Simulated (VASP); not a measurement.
# CdAg2SnSe4 (I-42m) in VASP: single point with PBE0

Aim: the single point of CdAg2SnSe4 with PBE0.

All numbers are computed with VASP 6.6.1; they aren't measurements. Logs are shortened: lines on timing, memory, paths and dates and some standing lists are left out, and cuts for length are marked.

### 1 The cell of the first run

It takes space group I-42m (No. 121, tetragonal). The conventional cell has a = 5.892 Å, b = 5.892 Å, c = 11.517 Å, α = 90.00°, β = 90.00°, γ = 90.00°. Within 3.2 Å of Se (site symmetry m) lie 2 Ag at 2.45 Å and 1 Sn at 2.54 Å and 1 Cd at 2.70 Å. Sn (site symmetry -42m) has 4 Se at 2.54 Å within 3.3 Å. Within 3.6 Å of Cd (site symmetry -42m) lie 4 Se at 2.70 Å. Within 3.2 Å of Ag (site symmetry -4) lie 4 Se at 2.45 Å.

### 2 Single point, PBE0

POSCAR reads:

```
CdAg2SnSe4
1.0
    0.0000000000      5.8916380000      0.0000000000
    5.8916380000      0.0000000000      0.0000000000
    2.9458190000      2.9458190000     -5.7585800000
Se Sn Cd Ag
4 1 1 2
Direct
    0.3997500000      0.3997500000      0.7247000000
    0.6002500000      0.1244500000      0.2753000000
    0.8755500000      0.8755500000      0.7247000000
    0.1244500000      0.6002500000      0.2753000000
    0.5000000000      0.5000000000      0.0000000000
    0.0000000000      0.0000000000      0.0000000000
    0.7500000000      0.2500000000      0.5000000000
    0.2500000000      0.7500000000      0.5000000000
```

INCAR.step1 reads:

```
PREC = Accurate ; ENCUT = 400
EDIFF = 1E-5 ; ISMEAR = -1
SIGMA = 0.1 ; LREAL = F
LASPH = T ; NELM = 120
ALGO = Normal ; ISIF = 2
LWAVE = T ; LCHARG = F
NBANDS = 46 ; GGA = PE
GGA_COMPAT = F
```

INCAR.step2 reads:

```
PREC = Accurate ; ENCUT = 400
EDIFF = 1E-6 ; ISMEAR = -1
SIGMA = 0.1 ; LREAL = F
LASPH = T ; NELM = 120
ALGO = Normal ; ISIF = 2
LWAVE = F ; LCHARG = F
GGA = PE ; LHFCALC = T
AEXX = 0.25 ; PRECFOCK = Normal
NBANDS = 46 ; ISTART = 1
GGA_COMPAT = F
```

KPOINTS reads:

```
Automatic mesh
0
Gamma
  2 2 2
```

Potentials or basis: VASP PAW PBE potentials, release 64 (Se, Sn_d, Cd, Ag).

On the command line:

```console
$ cat potpaw_PBE.64/Se/POTCAR potpaw_PBE.64/Sn_d/POTCAR potpaw_PBE.64/Cd/POTCAR potpaw_PBE.64/Ag/POTCAR > POTCAR
$ cp INCAR.step1 INCAR
$ mpirun -np 1 vasp_std > vasp.out
$ cp INCAR.step2 INCAR
$ mpirun -np 1 vasp_std > vasp.out
```

OUTCAR:

```text
PREC = Accurate
   ENCUT = 400
   EDIFF = 1E-6
   ISMEAR = -1
   LREAL = F
   LASPH = T
   NELM = 120
   ISIF = 2
   GGA = PE
   LHFCALC = T
   AEXX = 0.25
   PRECFOCK = Normal
   ISTART = 1

 ion  position               nearest neighbor table
   1  0.400  0.400  0.725-   7 2.45   8 2.45   5 2.54   6 2.70
   2  0.600  0.124  0.275-   7 2.45   8 2.45   5 2.54   6 2.70
   3  0.876  0.876  0.725-   7 2.45   8 2.45   5 2.54   6 2.70
   4  0.124  0.600  0.275-   8 2.45   7 2.45   5 2.54   6 2.70
   5  0.500  0.500  0.000-   3 2.54   2 2.54   4 2.54   1 2.54
   6  0.000  0.000  0.000-   1 2.70   2 2.70   4 2.70   3 2.70
   7  0.750  0.250  0.500-   2 2.45   1 2.45   3 2.45   4 2.45
   8  0.250  0.750  0.500-   4 2.45   1 2.45   3 2.45   2 2.45

  LATTYP: Found a body centered tetragonal cell.
 ALAT       =     5.8916380000
 C/A-ratio  =     1.9548315765

  Lattice vectors:

 A1 = (  -2.9458190000,   2.9458190000,   5.7585800000)
 A2 = (   2.9458190000,  -2.9458190000,   5.7585800000)
 A3 = (   2.9458190000,   2.9458190000,  -5.7585800000)

Analysis of symmetry for initial positions (statically):
=====================================================================
 Subroutine PRICEL returns:
 Original cell was already a primitive cell.

 Routine SETGRP: Setting up the symmetry group for a
 body centered tetragonal supercell.

 Subroutine GETGRP returns: Found  8 space group operations
 (whereof  8 operations were pure point group operations)
 out of a pool of 16 trial point group operations.

The static configuration has the point symmetry D_2d.

Analysis of symmetry for dynamics (positions and initial velocities):
=====================================================================
 Subroutine PRICEL returns:
 Original cell was already a primitive cell.

 Routine SETGRP: Setting up the symmetry group for a
 body centered tetragonal supercell.

 Subroutine GETGRP returns: Found  8 space group operations
 (whereof  8 operations were pure point group operations)
 out of a pool of 16 trial point group operations.

The dynamic configuration has the point symmetry D_2d.

 Subroutine INISYM returns: Found  8 space group operations
 (whereof  8 operations are pure point group operations),
 and found     1 'primitive' translations
[... 94 lines left out ...]
   POTIM  = 0.5000    time-step for ionic-motion
   TEBEG  =    0.0;   TEEND  =   0.0 temperature during run
   PSTRESS=    0.0 pullay stress
   NELECT =      72.0000    total number of electrons
   NUPDOWN=      -1.0000    fix difference up-down
   EMIN   =  10.00;   EMAX   =-10.00  energy-range for DOS
   EFERMI =   0.00;   METHOD = LEGACY
   ISMEAR =    -1;   SIGMA  =   0.10  broadening in eV -4-tet -1-fermi 0-gaus
   EFERMI_NEDOS =   21; number of points for ismear=-14 and -15
   IALGO  =     38    algorithm
   IMIX   =      1    mixing-type and parameters
     AMIX     =   0.40;   BMIX     =  1.00
     AMIX_MAG =   1.60;   BMIX_MAG =  1.00
  volume/ion in A,a.u.               =      24.99       168.61
  Fermi-wavevector in a.u.,A,eV,Ry     =   1.164814  2.201179 18.460264  1.356791
  Thomas-Fermi vector in A             =   2.301347
   LORBIT       =      0    0 simple, 1 ext, 2 COOP (PROOUT), +10 PAW based schemes
   GGA     = PE    functional components
   LHFCALC =     T    Hartree Fock is set to
   PRECFOCK=normal    Normal, Fast or Accurate (Low or Medium for compatibility)
   ENCUT4O =  -1.0   cutoff for four orbital integrals eV
   NKREDX  =     1    reduce k-point grid by
   NKREDY  =     1    reduce k-point grid by
   NKREDZ  =     1    reduce k-point grid by
   AEXX    =    0.2500 exact exchange contribution
   HFSCREEN=    0.0000 screening length (either q_TF or 0.3 A-1)
   HFSCREENC=   0.0000 screening length for correlation (either q_TF or 0.3 A-1)
   ENCUTFOCK=  -1.0 apply spherical cutoff to Coloumb kernel
   IVDW    =     0    specifies the selected vdW correction
   LEPSILON=     F    determine dielectric tensor
   LRPA    =     F    only Hartree local field effects (RPA)
 non-spin polarized calculation
  energy-cutoff  :      400.00
  volume of cell :      199.89
 maximum number of plane-waves:      3651
 NGX is ok and might be reduce to    40
  NGX = 30; NGY = 30; NGZ = 36

 number of electron      71.9999999 magnetization

 Free energy of the ion-electron system (eV)
  ---------------------------------------------------
  ext. energy  EPLUGINS =         0.00000000
  ---------------------------------------------------
  free energy    TOTEN  =       -34.54174510 eV

  energy without entropy =      -34.54107768  energy(sigma->0) =      -34.54141139

 E-fermi :   3.9573     XC(G=0):  -7.4892

 val. band max:        3.2101610786   @ k =   0.0000   0.0000   0.0000
 cond. band min:       4.5964563061   @ k =   0.0000   0.0000   0.0000
 fundamental gap:      1.3862952275
 Fermi energy:         3.9572602395

 k-point     1 :       0.0000    0.0000    0.0000
  band No.  band energies     occupation
      1     -20.9891      2.00000
      2     -20.9891      2.00000
      3     -20.9761      2.00000
      4     -20.9094      2.00000
      5     -20.9056      2.00000
      6     -12.2458      2.00000
[... 185 lines left out ...]
     45      10.9000      0.00000
     46      10.9000      0.00000

------------------------ aborting loop because EDIFF is reached ----------------------------------------

  FORCE on cell =-STRESS in cart. coord.  units (eV):
  Direction    XX          YY          ZZ          XY          YZ          ZX
  --------------------------------------------------------------------------------------
  -------------------------------------------------------------------------------------
  Total       10.1324673     10.1324673      7.7085423      0.0000000     -0.0000000      0.0000000
  in kB       81.2153797     81.2153797     61.7867470      0.0000000     -0.0000000      0.0000000
  external PRESSURE =      74.7391688 kB  Pullay stress =       0.0000000 kB

 VOLUME and BASIS-vectors are now :
 -----------------------------------------------------------------------------
  energy-cutoff  :      400.00
  volume of cell :      199.89
      direct lattice vectors                 reciprocal lattice vectors
     0.000000000  5.891638000  0.000000000     0.000000000  0.169732085  0.086826961
     5.891638000  0.000000000  0.000000000     0.169732085  0.000000000  0.086826961
     2.945819000  2.945819000 -5.758580000     0.000000000  0.000000000 -0.173653922

 POSITION                                       TOTAL-FORCE (eV/Angst)
 -----------------------------------------------------------------------------------
      4.49002      4.49002     -4.17324        -0.084508     -0.084508     -1.618268
      1.54420      4.34744     -1.58534        -0.084508      0.084508      1.618268
      7.29326      7.29326     -4.17324         0.084508      0.084508     -1.618268
      4.34744      1.54420     -1.58534         0.084508     -0.084508      1.618268
      2.94582      2.94582      0.00000         0.000000      0.000000      0.000000
      0.00000      0.00000      0.00000        -0.000000     -0.000000      0.000000
      2.94582      5.89164     -2.87929        -0.000000      0.000000      0.000000
      5.89164      2.94582     -2.87929        -0.000000     -0.000000      0.000000
 -----------------------------------------------------------------------------------
    total drift:                                0.000010     -0.000043     -0.000041

  FREE ENERGIE OF THE ION-ELECTRON SYSTEM (eV)
  ---------------------------------------------------
  free  energy   TOTEN  =       -34.5417451037 eV

  energy  without entropy=      -34.5410776829  energy(sigma->0) =      -34.54141139
```

OSZICAR.step1:

```text
N       E                     dE             d eps       ncg     rms          rms(c)
DAV:   1     0.584677896635E+03    0.58468E+03   -0.28733E+04   376   0.138E+03
DAV:   2     0.421151179604E+02   -0.54256E+03   -0.52197E+03   384   0.393E+02
DAV:   3    -0.242144276161E+02   -0.66330E+02   -0.65214E+02   428   0.125E+02
DAV:   4    -0.268539927061E+02   -0.26396E+01   -0.26214E+01   418   0.272E+01
DAV:   5    -0.269067456469E+02   -0.52753E-01   -0.52733E-01   452   0.404E+00    0.149E+01
DAV:   6    -0.255435483955E+02    0.13632E+01   -0.36158E+00   424   0.170E+01    0.113E+01
DAV:   7    -0.255062419123E+02    0.37306E-01   -0.17246E+00   406   0.601E+00    0.469E+00
DAV:   8    -0.254941550705E+02    0.12087E-01   -0.81203E-02   424   0.205E+00    0.120E+00
DAV:   9    -0.254929184609E+02    0.12366E-02   -0.92967E-03   420   0.411E-01    0.289E-01
DAV:  10    -0.254932873043E+02   -0.36884E-03   -0.11898E-03   464   0.173E-01    0.119E-01
DAV:  11    -0.254934989681E+02   -0.21166E-03   -0.18926E-04   412   0.660E-02    0.368E-02
DAV:  12    -0.254935342595E+02   -0.35291E-04   -0.40093E-05   392   0.335E-02    0.791E-03
DAV:  13    -0.254935361052E+02   -0.18457E-05   -0.26236E-06   238   0.787E-03
   1 F= -.25493536E+02 E0= -.25464186E+02  d E =-.587006E-01
```

Run time: 16 min. Hardware: 1 thread of Intel Xeon Platinum 8259CL at 2.50GHz (Skylake/Cascade Lake), shared host; peak memory 0.33 GiB.

Results:

- Free energy: -34.5417 eV
- Pressure: 7.5 GPa
- Largest force: 1.623 eV/Å
- Band gap on the k mesh: 1.39 eV

Forces in eV/Å, atoms in the order of the input:
```
Se  -0.085 -0.085 -1.618
Se  -0.085  0.085  1.618
Se   0.085  0.085 -1.618
Se   0.085 -0.085  1.618
Sn   0.000  0.000  0.000
Cd   0.000  0.000  0.000
Ag   0.000  0.000  0.000
Ag   0.000  0.000  0.000
```

Stress tensor (GPa, compression positive):
```
8.12 0.00 0.00
0.00 8.12 0.00
0.00 0.00 6.18
```

Caveat: the k points lie up to 0.60 Å⁻¹ apart; the PAW data sets were made with another functional, which shifts forces and pressure a little; spin-orbit coupling is left out, which moves the levels of the heavy elements.
